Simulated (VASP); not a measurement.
A convergence study with VASP on CsBr (CsCl type): a few settings are varied, all else stays as given below, so the limit is that of these other settings. The cell's lengths are 1 % over those of the tabulated start and one atom is moved, so it is off equilibrium.

```
CsBr
1.0
    4.33290     0.00000     0.00000
    0.00000     4.33290     0.00000
    0.00000     0.00000     4.33290
Cs Br
1 1
Direct
  0.00000   0.00000   0.00000
  0.51399   0.50000   0.50000
```

Level of theory: PBE GGA, VASP's PBE PAW potentials (set 64) (plane waves; VASP). The last row used: 900 eV cut-off, 5×5×5 Γ-centred mesh, Gaussian smearing of 0.050 eV, potentials Cs_sv Br.

Gaps are read on the run's mesh, which can miss a band edge. Energies of different potentials or hybrids have different zeros.

```json
[
 {"setting": "ENCUT = 300", "E (eV/atom)": "-3.0085", "pressure (GPa)": "0.55", "gap on the mesh (eV)": "4.399", "plane waves": "972"},
 {"setting": "ENCUT = 400", "E (eV/atom)": "-3.0082", "pressure (GPa)": "0.56", "gap on the mesh (eV)": "4.400", "plane waves": "1484"},
 {"setting": "ENCUT = 520", "E (eV/atom)": "-3.0084", "pressure (GPa)": "0.59", "gap on the mesh (eV)": "4.401", "plane waves": "2221"},
 {"setting": "ENCUT = 700", "E (eV/atom)": "-3.0083", "pressure (GPa)": "0.59", "gap on the mesh (eV)": "4.401", "plane waves": "3446"},
 {"setting": "ENCUT = 900", "E (eV/atom)": "-3.0082", "pressure (GPa)": "0.59", "gap on the mesh (eV)": "4.401", "plane waves": "5001"}
]
```

 

Left out are rungs that failed or repeat a setting and relaxations that didn't move; long series are thinned to 24 rows.

The compound is CsBr in the CsCl type structure. The cell was not relaxed at this level, it is distorted from the ideal structure.
